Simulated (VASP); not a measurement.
Consider the following.

```yaml
crystal:
  lattice:
    - [2.83373, 0.00000, 0.00000]
    - [0.00000, 2.83373, 0.00000]
    - [0.00000, 0.00000, 26.14537]
  atoms:
    - { symbol: Fe, position: [0.50000, 0.00000, 0.30929], spin: 2.5 }
    - { symbol: Fe, position: [0.00000, 0.50000, 0.36220], spin: 2.5 }
    - { symbol: Fe, position: [0.50000, 0.00000, 0.41816], spin: 2.5 }
    - { symbol: Fe, position: [0.00000, 0.50000, 0.47290], spin: 2.5 }
    - { symbol: Fe, position: [0.50000, 0.00000, 0.52710], spin: 2.5 }
    - { symbol: Fe, position: [0.00000, 0.50000, 0.58184], spin: 2.5 }
    - { symbol: Fe, position: [0.50000, 0.00000, 0.63780], spin: 2.5 }
    - { symbol: Fe, position: [0.00000, 0.50000, 0.69071], spin: 2.5 }
```

Method: PBE GGA, VASP's PBE PAW potentials (set 64) (plane waves; VASP). Run with PREC = Normal, 400 eV cut-off, 10×10×1 Γ-centred mesh, first-order Methfessel-Paxton smearing of 0.10 eV, potentials Fe.

Problem. Estimate the cell moment, energy per atom (σ→0), band gap (on the k-mesh) with the smallest direct gap where there is one.

Solution. 
```yaml
band gap (on the k-mesh): none (metal, semimetal or under 0.01 eV)
cell_moment: 20.27 μB
energy per atom (σ→0): -7.925 eV/atom
```

Problem. Give the moment on each site (PAW-sphere projection).

Solution. 
```csv
site,moment (μB)
Fe1,2.95
Fe2,2.34
Fe3,2.43
Fe4,2.27
Fe5,2.27
Fe6,2.43
Fe7,2.34
Fe8,2.95
```

The absolute energy has meaning only against runs of the same code, potentials and settings.

The cell is a thin slab with vacuum, built from Fe (bcc): (100) face.
